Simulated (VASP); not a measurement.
Computed with PBE GGA, VASP's PBE PAW potentials (set 64) (plane waves; VASP).

Input for VASP

### POSCAR
```
KBr
1
    0.0000000000     3.3506392258     3.3506392258
    3.3506392258     0.0000000000     3.3506392258
    3.3506392258     3.3506392258     0.0000000000
K Br
1 1
Direct
  0.0074612629   0.0074612629  -0.0074612629
  0.5000000000   0.5000000000   0.5000000000
```

File KPOINTS:
```
Automatic mesh
0
Gamma
6 6 6
0 0 0
```

**INCAR**
```
SYSTEM = KBr
PREC = Accurate
ENCUT = 480
EDIFF = 1E-7
NELM = 100
ALGO = Normal
LREAL = .FALSE.
LASPH = .TRUE.
ISMEAR = 0
SIGMA = 0.05
GGA = PE
LMAXMIX = 4
LWAVE = .FALSE.
LCHARG = .FALSE.
ISIF = 2
```

POTCAR, in this order: K_sv Br (PBE.64 set). Program: vasp_std.

The run wrote:

File OUTCAR:
```
 ion  position               nearest neighbor table
   1  0.007  0.007  0.993-   2 3.30
   2  0.500  0.500  0.500-   1 3.30
  LATTYP: Found a face centered cubic cell.
 ALAT       =     6.7012784516
 Subroutine PRICEL returns:
 Original cell was already a primitive cell.
 Subroutine GETGRP returns: Found  8 space group operations
The static configuration has the point symmetry C_4v.
The dynamic configuration has the point symmetry C_4v.
 Subroutine INISYM returns: Found  8 space group operations
 Subroutine IBZKPT returns following result:
 Found     30 irreducible k-points:

 Following reciprocal coordinates:
            Coordinates               Weight
  0.000000  0.000000  0.000000      1.000000
  0.166667  0.000000  0.000000      8.000000
  0.333333  0.000000  0.000000      8.000000
  0.500000  0.000000  0.000000      4.000000
  0.166667  0.166667  0.000000      2.000000
  0.000000  0.166667  0.166667      4.000000
  0.333333  0.166667  0.000000      8.000000
  0.000000  0.333333  0.166667     16.000000
  0.500000  0.166667  0.000000      8.000000
  0.000000  0.500000  0.166667     16.000000
 -0.333333  0.166667  0.000000      8.000000
  0.000000 -0.333333  0.166667     16.000000
 -0.166667  0.166667  0.000000      4.000000
  0.000000 -0.166667  0.166667      8.000000
  0.333333  0.333333  0.000000      2.000000
  0.000000  0.333333  0.333333      4.000000
  0.500000  0.333333  0.000000      8.000000
  0.000000  0.500000  0.333333     16.000000
 -0.333333  0.333333  0.000000      4.000000
  0.000000 -0.333333  0.333333      8.000000
  0.500000  0.500000  0.000000      1.000000
  0.000000  0.500000  0.500000      2.000000
  0.500000  0.333333  0.166667      8.000000
  0.166667  0.500000  0.333333      8.000000
  0.333333  0.166667  0.500000      8.000000
 -0.333333  0.333333  0.166667     16.000000
  0.166667 -0.333333  0.333333      8.000000
 -0.333333  0.500000  0.166667      4.000000
  0.166667 -0.333333  0.500000      4.000000
  0.500000  0.166667 -0.333333      4.000000
   k-points           NKPTS =     30   k-points in BZ     NKDIM =     30   number of bands    NBANDS=     12
   number of dos      NEDOS =    301   number of ions     NIONS =      2
   total plane-waves  NPLWV =  46656
   dimension x,y,z NGX =    36 NGY =   36 NGZ =   36
   dimension x,y,z NGXF=    72 NGYF=   72 NGZF=   72
   ions per type =               1   1
   PREC   = accura    normal or accurate (medium, high low for compatibility)
   ISTART =      0    job   : 0-new  1-cont  2-samecut
   ICHARG =      2    charge: 1-file 2-atom 10-const
   ISPIN  =      1    spin polarized calculation?
   LNONCOLLINEAR =      F non collinear calculations
   LSORBIT =      F    spin-orbit coupling
   INIWAV =      1    electr: 0-lowe 1-rand  2-diag
   ENCUT  =  480.0 eV  35.28 Ry    5.94 a.u.   8.46  8.46  8.46*2*pi/ulx,y,z
   NELM   =    100;   NELMIN=  2; NELMDL= -5     # of ELM steps
   EDIFF  = 0.1E-06   stopping-criterion for ELM
   LREAL  =      F    real-space projection
   NLSPLINE    = F    spline interpolate recip. space projectors
   LMAXMIX     =    4 max onsite mixed and CHGCAR
   VOSKOWN=      0    Vosko Wilk Nusair interpolation
   EDIFFG = 0.1E-05   stopping-criterion for IOM
   NSW    =      0    number of steps for IOM
   NBLOCK =      1;   KBLOCK =      1    inner block; outer block
   IBRION =     -1    ionic relax: 0-MD 1-quasi-New 2-CG
   NFREE  =      0    steps in history (QN), initial steepest desc. (CG)
   ISIF   =      2    stress and relaxation
   ISYM   =      2    0-nonsym 1-usesym 2-fastsym
   TEIN   =    0.0    initial temperature
   TEBEG  =    0.0;   TEEND  =   0.0 temperature during run
...
```

**OSZICAR**
```
       N       E                     dE             d eps       ncg     rms          rms(c)
DAV:   1     0.949364285278E+02    0.94936E+02   -0.66587E+03   720   0.109E+03
DAV:   2    -0.359706493386E+00   -0.95296E+02   -0.89727E+02   892   0.249E+02
DAV:   3    -0.618423181578E+01   -0.58245E+01   -0.58005E+01   916   0.584E+01
DAV:   4    -0.640562634381E+01   -0.22139E+00   -0.22109E+00  1272   0.992E+00
DAV:   5    -0.640626348717E+01   -0.63714E-03   -0.63713E-03   932   0.617E-01    0.290E+00
DAV:   6    -0.622402092281E+01    0.18224E+00   -0.29843E-01   864   0.279E+00    0.211E+00
DAV:   7    -0.621102165100E+01    0.12999E-01   -0.13977E-01   900   0.216E+00    0.101E+00
DAV:   8    -0.622101520646E+01   -0.99936E-02   -0.16789E-02   992   0.106E+00    0.132E-01
DAV:   9    -0.622164948087E+01   -0.63427E-03   -0.70742E-04   912   0.181E-01    0.831E-02
DAV:  10    -0.622214373053E+01   -0.49425E-03   -0.56541E-04   824   0.171E-01    0.159E-02
DAV:  11    -0.622214863557E+01   -0.49050E-05   -0.19004E-05   988   0.289E-02    0.553E-03
DAV:  12    -0.622215129986E+01   -0.26643E-05   -0.35488E-06   860   0.162E-02    0.472E-03
DAV:  13    -0.622215156969E+01   -0.26982E-06   -0.56995E-07   944   0.442E-03    0.735E-04
DAV:  14    -0.622215163876E+01   -0.69074E-07   -0.16480E-07   852   0.317E-03
   1 F= -.62221516E+01 E0= -.62221516E+01  d E =-.102082E-13
```

OUTCAR:
```
------------------------ aborting loop because EDIFF is reached ----------------------------------------
  FORCE on cell =-STRESS in cart. coord.  units (eV):
  Direction    XX          YY          ZZ          XY          YZ          ZX
  --------------------------------------------------------------------------------------
  Total        0.0212118      0.0212118      0.0413484      0.0000000     -0.0000000     -0.0000000
  in kB        0.4517256      0.4517256      0.8805540      0.0000000     -0.0000000     -0.0000000
  external PRESSURE =       0.5946684 kB  Pullay stress =       0.0000000 kB
  volume of cell :       75.23
      direct lattice vectors                 reciprocal lattice vectors
     0.000000000  3.350639226  3.350639226    -0.149225257  0.149225257  0.149225257
     3.350639226  0.000000000  3.350639226     0.149225257 -0.149225257  0.149225257
     3.350639226  3.350639226  0.000000000     0.149225257  0.149225257 -0.149225257
 POSITION                                       TOTAL-FORCE (eV/Angst)
 -----------------------------------------------------------------------------------
      3.35064      3.35064      0.05000         0.000000      0.000000     -0.050161
      3.35064      3.35064      3.35064         0.000000      0.000000      0.050161
 -----------------------------------------------------------------------------------
    total drift:                               -0.000000     -0.000000      0.000017
  FREE ENERGIE OF THE ION-ELECTRON SYSTEM (eV)
  ---------------------------------------------------
  free  energy   TOTEN  =        -6.2221516388 eV

  energy  without entropy=       -6.2221516388  energy(sigma->0) =       -6.22215164
```
(Selected blocks of OUTCAR.)

The compound is KBr in the rock salt structure. This cell was strained or had an atom moved on purpose.
